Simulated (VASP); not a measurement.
# TiGa2 in VASP: single point with r2SCAN

Aim: the single point of TiGa2 with r2SCAN.

Program: VASP 6.6.1. These are calculated values, not measurements. Logs are shortened: lines on timing, memory, paths and dates and some standing lists are left out, and cuts for length are marked.

**1. The cell of the first run**

The typed cell holds 3 atoms: a = 4.442 Å, b = 4.442 Å, c = 2.623 Å, α = 90.00°, β = 90.00°, γ = 60.00°.

**2. Single point, r2SCAN**

Input file POSCAR:

```
TiGa2
1.0
    2.2209800000      3.8468450000      0.0000000000
   -2.2209800000      3.8468450000      0.0000000000
    0.0000000000      0.0000000000      2.6225730000
Ga Ti
2 1
Direct
    0.3333000000      0.3334000000      0.5000000000
    0.6666000000      0.6667000000      0.5000000000
    0.0000000000      0.0000000000      0.0000000000
```

Input file INCAR.step1:

```
  PREC = Accurate
  ENCUT = 550
  ISMEAR = 1
  SIGMA = 0.081
  LREAL = False
  LASPH = True
  NELM = 120
  NBANDS = 26
  GGA = PE
  ALGO = Normal
  EDIFF = 1E-5
  LWAVE = True
  LCHARG = False
  GGA_COMPAT = False
```

Input file INCAR.step2:

```
  PREC = Accurate
  ENCUT = 550
  EDIFF = 1E-6
  ISMEAR = 1
  SIGMA = 0.081
  LREAL = False
  LASPH = True
  NELM = 120
  ALGO = Normal
  ISIF = 2
  LWAVE = False
  LCHARG = True
  METAGGA = R2SCAN
  LMIXTAU = True
  LELF = True
  LVHAR = True
  NBANDS = 26
  ISTART = 1
  GGA_COMPAT = False
```

Input file KPOINTS:

```
regular mesh
0
Gamma
  7 7 10
```

Potentials or basis: VASP PAW PBE potentials, release 64 (Ga_d, Ti_sv).

Run with:

```console
$ cat potpaw_PBE.64/Ga_d/POTCAR potpaw_PBE.64/Ti_sv/POTCAR > POTCAR
$ cp INCAR.step1 INCAR
$ mpirun -np 1 vasp_std > vasp.out
$ cp INCAR.step2 INCAR
$ mpirun -np 1 vasp_std > vasp.out
```

OUTCAR:

```text
PREC = Accurate
   ENCUT = 550
   EDIFF = 1E-6
   ISMEAR = 1
   LREAL = False
   LASPH = True
   NELM = 120
   ISIF = 2
   METAGGA = R2SCAN
   ISTART = 1

 ion  position               nearest neighbor table
   1  0.333  0.333  0.500-   2 2.56   2 2.56   2 2.56   3 2.88   3 2.88   3 2.88   3 2.88   3 2.88
                             3 2.88
   2  0.667  0.667  0.500-   1 2.56   1 2.56   1 2.56   3 2.88   3 2.88   3 2.88   3 2.88   3 2.88
                             3 2.88
   3  0.000  0.000  0.000-   2 2.88   2 2.88   1 2.88   1 2.88   1 2.88   2 2.88   1 2.88   2 2.88
                             2 2.88   2 2.88   1 2.88   1 2.88

  LATTYP: Found a hexagonal cell.
 ALAT       =     4.4419554944
 C/A-ratio  =     0.5904095625

  Lattice vectors:

 A1 = (   2.2209800000,  -3.8468450000,   0.0000000000)
 A2 = (   2.2209800000,   3.8468450000,   0.0000000000)
 A3 = (   0.0000000000,   0.0000000000,   2.6225730000)

Analysis of symmetry for initial positions (statically):
=====================================================================
 Subroutine PRICEL returns:
 Original cell was already a primitive cell.

 Routine SETGRP: Setting up the symmetry group for a
 hexagonal supercell.

 Subroutine GETGRP returns: Found  4 space group operations
 (whereof  4 operations were pure point group operations)
 out of a pool of 24 trial point group operations.

The static configuration has the point symmetry C_2v.

Analysis of symmetry for dynamics (positions and initial velocities):
=====================================================================
 Subroutine PRICEL returns:
 Original cell was already a primitive cell.

 Routine SETGRP: Setting up the symmetry group for a
 hexagonal supercell.

 Subroutine GETGRP returns: Found  4 space group operations
 (whereof  4 operations were pure point group operations)
 out of a pool of 24 trial point group operations.

The dynamic configuration has the point symmetry C_2v.

 Subroutine INISYM returns: Found  4 space group operations
 (whereof  4 operations are pure point group operations),
 and found     1 'primitive' translations

----------------------------------------------------------------------------------------

                                     Primitive cell

  volume of cell :      44.8133

  direct lattice vectors                    reciprocal lattice vectors
[... 87 lines left out ...]
   ENCUT  =  550.0 eV  40.42 Ry    6.36 a.u.   8.49  8.49  5.01*2*pi/ulx,y,z
   NELM   =    120;   NELMIN=  2; NELMDL=  0     # of ELM steps
   EDIFF  = 0.1E-05   stopping-criterion for ELM
   LREAL  =      F    real-space projection
   EDIFFG = 0.1E-04   stopping-criterion for IOM
   NSW    =      0    number of steps for IOM
   IBRION =     -1    ionic relax: 0-MD 1-quasi-New 2-CG
   NFREE  =      0    steps in history (QN), initial steepest desc. (CG)
   ISIF   =      2    stress and relaxation
   ISYM   =      2    0-nonsym 1-usesym 2-fastsym
   POTIM  = 0.5000    time-step for ionic-motion
   TEBEG  =    0.0;   TEEND  =   0.0 temperature during run
   PSTRESS=    0.0 pullay stress
   NELECT =      38.0000    total number of electrons
   NUPDOWN=      -1.0000    fix difference up-down
   EMIN   =  10.00;   EMAX   =-10.00  energy-range for DOS
   EFERMI =   0.00;   METHOD = LEGACY
   ISMEAR =     1;   SIGMA  =   0.08  broadening in eV -4-tet -1-fermi 0-gaus
   EFERMI_NEDOS =   21; number of points for ismear=-14 and -15
   IALGO  =     38    algorithm
   IMIX   =      4    mixing-type and parameters
     AMIX     =   0.40;   BMIX     =  1.00
     AMIX_MAG =   1.60;   BMIX_MAG =  1.00
  volume/ion in A,a.u.               =      14.94       100.81
  Fermi-wavevector in a.u.,A,eV,Ry     =   1.549531  2.928190 32.668237  2.401048
  Thomas-Fermi vector in A             =   2.654325
   LORBIT       =      0    0 simple, 1 ext, 2 COOP (PROOUT), +10 PAW based schemes
   METAGGA = R2SCAN    functional components
   LHFCALC =     F    Hartree Fock is set to
   AEXX    =    0.0000 exact exchange contribution
   IVDW    =     0    specifies the selected vdW correction
   LEPSILON=     F    determine dielectric tensor
   LRPA    =     F    only Hartree local field effects (RPA)
 non-spin polarized calculation
 Methfessel and Paxton  Order N= 1 SIGMA  =   0.08
  energy-cutoff  :      550.00
  volume of cell :       44.81
 maximum number of plane-waves:      1342
 NGX is ok and might be reduce to    36
   NGX = 17   NGY = 17   NGZ = 11

 number of electron      37.9999994 magnetization

 Free energy of the ion-electron system (eV)
  ---------------------------------------------------
  ext. energy  EPLUGINS =         0.00000000
  ---------------------------------------------------
  free energy    TOTEN  =       -36.56377016 eV

  energy without entropy =      -36.56402837  energy(sigma->0) =      -36.56385623

 E-fermi :   8.5452     XC(G=0): -13.4555

 val. band max:        8.5339393227   @ k =  -0.4286   0.2857   0.1000
 cond. band min:       8.5565179018   @ k =   0.2857   0.1429   0.0000
 fundamental gap:      0.0225785791
 Fermi energy:         8.5451611096

 k-point     1 :       0.0000    0.0000    0.0000
  band No.  band energies     occupation
      1     -50.7075      2.00000
      2     -26.0451      2.00000
      3     -26.0449      2.00000
      4     -25.2602      2.00000
      5      -7.2548      2.00000
      6      -7.0355      2.00000
[... 685 lines left out ...]
     25      14.7541      0.00000
     26      16.7724      0.00000

 [... further k-points ...]

------------------------ aborting loop because EDIFF is reached ----------------------------------------

  FORCE on cell =-STRESS in cart. coord.  units (eV):
  Direction    XX          YY          ZZ          XY          YZ          ZX
  --------------------------------------------------------------------------------------
  -------------------------------------------------------------------------------------
  Total        0.3004002      0.2984038      5.0117810      0.0000000      0.0000000      0.0000000
  in kB       10.7399899     10.6686137    179.1825661      0.0000000      0.0000000      0.0000000
  external PRESSURE =      66.8637232 kB  Pullay stress =       0.0000000 kB

 VOLUME and BASIS-vectors are now :
 -----------------------------------------------------------------------------
  energy-cutoff  :      550.00
  volume of cell :       44.81
      direct lattice vectors                 reciprocal lattice vectors
     2.220980000  3.846845000  0.000000000     0.225125845  0.129976643  0.000000000
    -2.220980000  3.846845000  0.000000000    -0.225125845  0.129976643  0.000000000
     0.000000000  0.000000000  2.622573000     0.000000000  0.000000000  0.381304925

 POSITION                                       TOTAL-FORCE (eV/Angst)
 -----------------------------------------------------------------------------------
     -0.00022      2.56469      1.31129         0.000554     -0.001106      0.000000
     -0.00022      5.12900      1.31129         0.000554      0.001106      0.000000
      0.00000      0.00000      0.00000        -0.001107      0.000000      0.000000
 -----------------------------------------------------------------------------------
    total drift:                                0.000356      0.000000      0.000000

  FREE ENERGIE OF THE ION-ELECTRON SYSTEM (eV)
  ---------------------------------------------------
  free  energy   TOTEN  =       -36.5637701578 eV

  energy  without entropy=      -36.5640283689  energy(sigma->0) =      -36.56385623
```

OUTCAR.step1:

```text
PREC = Accurate
   ENCUT = 550
   ISMEAR = 1
   LREAL = False
   LASPH = True
[... 925 lines left out ...]
     -0.00022      2.56469      1.31129         0.000504     -0.001077      0.000000
     -0.00022      5.12900      1.31129         0.000504      0.001077      0.000000
      0.00000      0.00000      0.00000        -0.001007      0.000000      0.000000
 -----------------------------------------------------------------------------------
    total drift:                               -0.000011      0.000000      0.000000

  FREE ENERGIE OF THE ION-ELECTRON SYSTEM (eV)
  ---------------------------------------------------
  free  energy   TOTEN  =       -14.2204523984 eV

  energy  without entropy=      -14.2204261015  energy(sigma->0) =      -14.22044363
```

It took 7.1 min on 1 thread of Intel Xeon (Emerald Rapids), shared host; peak memory 0.25 GiB.

Results:

| Item | Value |
| --- | --- |
| Free energy | -36.5638 eV |
| Pressure | 6.7 GPa |
| Band gap on the k mesh | zero (bands 19 and 20 overlap by 1.41 eV) |

Levels at points of the mesh, in eV from the Fermi level:
```csv
k point,band 15,band 16,band 17,band 18,band 19,band 20,band 21,band 22,band 23,band 24
"(0.00, 0.00, 0.00)",-12.20,-3.68,-3.67,-2.52,-1.42,0.98,0.98,2.92,2.92,4.13
"(0.00, 0.00, 0.50)",-6.63,-5.76,-1.36,-1.36,0.68,0.68,1.75,1.87,1.87,4.26
```

Caveat: the stress differs along the axes, from 1 to 18 GPa; the PAW data sets were made with another functional, which shifts forces and pressure a little.

The gap in the log of VASP goes by the Fermi energy; the results here count the filled bands.